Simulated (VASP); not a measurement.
Data:

```
Te
1.0
    2.26649    -3.92567     0.00000
    2.26649     3.92567     0.00000
    0.00000     0.00000     5.94544
Te
3
Direct
  0.00000   0.26716   0.69190
  0.73284   0.73284   0.00000
  0.26716   0.00000   0.33333
```

These are PBE GGA, VASP's PBE PAW potentials (set 64) (plane waves; VASP 6.6.1) values and carry that method's errors. Run with 480 eV cut-off, 6×6×4 Γ-centred mesh, Gaussian smearing of 0.050 eV, potentials Te.

Q: Give the force on each atom (eV/Å).

A: 
```csv
atom,Fx,Fy,Fz
Te1,0.157,0.044,-0.745
Te2,-0.167,-0.088,0.445
Te3,0.010,0.043,0.300
```

Q: Give the stress tensor in GPa (positive for a compressed cell).

A: 
```
 0.78   0.36  -0.80
 0.36  -0.23  -1.20
-0.80  -1.20   0.37
```
The pressure is its mean diagonal, 0.31 GPa.

The compound is Te in the trig structure. This cell was strained or had an atom moved on purpose.
